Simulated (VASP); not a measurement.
Level of theory: PBE GGA, VASP's PBE PAW potentials (set 64) (plane waves; VASP 6.6.1).

Input for VASP

File POSCAR:
```
Fe(100) slab
2.8337310
  1.0000000144   0.0000000000   0.0000000000
  0.0000000000   1.0000000144   0.0000000000
  0.0000000000   0.0000000000  10.2264809835
Fe
10
Cart
  0.5000000072   0.0000000000   2.8577371274
  0.0000000000   0.5000000072   3.3475238017
  0.5000000072   0.0000000000   3.8636318477
  0.0000000000   0.5000000072   4.3670795881
  0.5000000072   0.0000000000   4.8636557764
  1.0000000144   0.5000000072   5.3628252071
  0.5000000072   0.0000000000   5.8594013954
  1.0000000144   0.5000000072   6.3628491357
  0.5000000072   0.0000000000   6.8789571818
  0.0000000000   0.5000000072   7.3687438560
```

### KPOINTS
```
Automatic
0
gamma
  10 10 1
0 0 0
```

INCAR:
```
! general
SYSTEM   =  Fe(100) slab
PREC     =  Normal
ENCUT    =  400
LREAL    =  F
LASPH    =  T

! electronic loop
EDIFF    =  1E-6
NELM     =  100
NELMIN   =  4
ALGO     =  Normal
LMAXMIX  =  4

! smearing
ISMEAR   =  1
SIGMA    =  0.1

! functional
GGA      =  PE

! spin
ISPIN    =  2
MAGMOM   =  10*2.5

! output
LWAVE    =  F
LCHARG   =  F
LORBIT   =  11
LVHAR    =  T

! other
LDIPOL   =  T
IDIPOL   =  3
DIPOL    =  0.5 0.5 0.5
```

POTCAR, in this order: Fe (PBE.64 set). Program: vasp_std. Read from the step before: WAVECAR.

What VASP printed:

OSZICAR:
```
       N       E                     dE             d eps       ncg     rms          rms(c)
DAV:   1    -0.799047495319E+02   -0.79905E+02   -0.19802E-05  4326   0.587E-02    0.427E-02
DAV:   2    -0.799063287910E+02   -0.15793E-02   -0.36470E-03  8228   0.776E-01    0.621E-01
DAV:   3    -0.799047183699E+02    0.16104E-02   -0.28069E-03  8050   0.698E-01    0.755E-02
DAV:   4    -0.799047316875E+02   -0.13318E-04   -0.65618E-05  7509   0.129E-01    0.138E-02
DAV:   5    -0.799047400932E+02   -0.84057E-05   -0.79158E-06  6650   0.347E-02    0.151E-02
DAV:   6    -0.799047397815E+02    0.31168E-06   -0.19153E-06  3993   0.275E-02
   1 F= -.79904740E+02 E0= -.79901894E+02  d E =-.853629E-02  mag=    24.4740
```

**OUTCAR**
```
------------------------ aborting loop because EDIFF is reached ----------------------------------------
  FORCE on cell =-STRESS in cart. coord.  units (eV):
  Direction    XX          YY          ZZ          XY          YZ          ZX
  --------------------------------------------------------------------------------------
  Total       -2.2317992     -2.2317992     -0.1647520      0.0000000      0.0000000      0.0000000
  in kB      -15.3660980    -15.3660980     -1.1343297      0.0000000      0.0000000      0.0000000
  external PRESSURE =     -10.6221753 kB  Pullay stress =       0.0000000 kB
  volume of cell :      232.70
      direct lattice vectors                 reciprocal lattice vectors
     2.833731041  0.000000000  0.000000000     0.352891642  0.000000000  0.000000000
     0.000000000  2.833731041  0.000000000     0.000000000  0.352891642  0.000000000
     0.000000000  0.000000000 28.979096184     0.000000000  0.000000000  0.034507632
 POSITION                                       TOTAL-FORCE (eV/Angst)
 -----------------------------------------------------------------------------------
      1.41687      0.00000      8.09806         0.000000      0.000000      0.012145
      0.00000      1.41687      9.48598        -0.000000      0.000000     -0.008643
      1.41687      0.00000     10.94849        -0.000000      0.000000     -0.037033
      0.00000      1.41687     12.37513        -0.000000      0.000000     -0.010869
      1.41687      0.00000     13.78229        -0.000000      0.000000     -0.012620
      0.00000      1.41687     15.19680         0.000000      0.000000      0.012620
      1.41687      0.00000     16.60397        -0.000000      0.000000      0.010869
      0.00000      1.41687     18.03060         0.000000     -0.000000      0.037033
      1.41687      0.00000     19.49311        -0.000000      0.000000      0.008643
      0.00000      1.41687     20.88104        -0.000000      0.000000     -0.012145
 -----------------------------------------------------------------------------------
    total drift:                               -0.000000     -0.000000      0.000000
  FREE ENERGIE OF THE ION-ELECTRON SYSTEM (eV)
  ---------------------------------------------------
  free  energy   TOTEN  =       -79.9047397815 eV

  energy  without entropy=      -79.8962034918  energy(sigma->0) =      -79.90189435

 total charge

# of ion       s       p       d       tot
------------------------------------------
    1        0.458   0.340   6.142   6.940
    2        0.481   0.517   6.263   7.261
    3        0.481   0.526   6.220   7.227
    4        0.485   0.537   6.245   7.266
    5        0.488   0.543   6.241   7.272
    6        0.488   0.543   6.241   7.272
    7        0.485   0.537   6.245   7.266
    8        0.481   0.526   6.220   7.227
    9        0.481   0.517   6.263   7.261
   10        0.458   0.340   6.142   6.940
--------------------------------------------------
tot          4.784   4.925  62.221  71.930

 magnetization (x)

# of ion       s       p       d       tot
------------------------------------------
    1        0.007  -0.001   2.936   2.941
    2       -0.019  -0.053   2.405   2.333
    3       -0.011  -0.054   2.479   2.413
    4       -0.015  -0.058   2.296   2.223
    5       -0.014  -0.058   2.257   2.186
    6       -0.014  -0.058   2.257   2.186
    7       -0.015  -0.058   2.296   2.223
    8       -0.011  -0.054   2.479   2.413
    9       -0.019  -0.053   2.405   2.333
   10        0.007  -0.001   2.936   2.941
--------------------------------------------------
tot         -0.104  -0.449  24.745  24.192
```
(Selected blocks of OUTCAR.)

OUTCAR:
```
 val. band max:        0.9924115131   @ k =   0.3000   0.1000   0.0000

 cond. band min:       0.9940903719   @ k =   0.4000   0.4000   0.0000


 Fermi energy:         0.9937490524

 spin component 1

 k-point     1 :       0.0000    0.0000    0.0000
  band No.  band energies     occupation
      1      -7.2622      1.00000
      2      -6.7968      1.00000
      3      -6.0537      1.00000
      4      -5.0887      1.00000
      5      -4.1204      1.00000
      6      -3.7760      1.00000
      7      -3.7659      1.00000
      8      -3.6133      1.00000
      9      -3.6019      1.00000
     10      -3.4576      1.00000
     11      -3.3709      1.00000
     12      -3.3503      1.00000
     13      -3.2397      1.00000
     14      -2.9412      1.00000
     15      -2.4249      1.00000
     16      -1.8531      1.00000
     17      -1.5426      1.00000
     18      -1.5426      1.00000
     19      -1.5423      1.00000
     20      -1.5423      1.00000
     21      -1.3319      1.00000
     22      -1.2994      1.00000
     23      -1.2994      1.00000
     24      -1.2906      1.00000
     25      -1.2906      1.00000
     26      -1.2867      1.00000
     27      -1.2816      1.00000
     28      -1.1485      1.00000
     29      -1.1485      1.00000
     30      -1.1053      1.00000
     31      -0.9754      1.00000
     32      -0.9749      1.00000
     33      -0.8489      1.00000
     34      -0.8460      1.00000
     35      -0.8304      1.00000
     36      -0.8304      1.00000
     37      -0.5243      1.00000
     38      -0.4896      1.00000
     39      -0.3875      1.00000
     40      -0.3875      1.00000
     41      -0.1833      1.00000
     42      -0.1268      1.00000
     43      -0.0496      1.00000
     44       0.0467      1.00000
     45       0.0708      1.00000
     46       0.0708      1.00000
     47       0.2633      1.00000
     48       0.2718      1.00000
     49       0.5168      1.00000
...
```

The run did not end as a converged relaxation.

The cell is a thin slab with vacuum, built from Fe (bcc): (100) face.
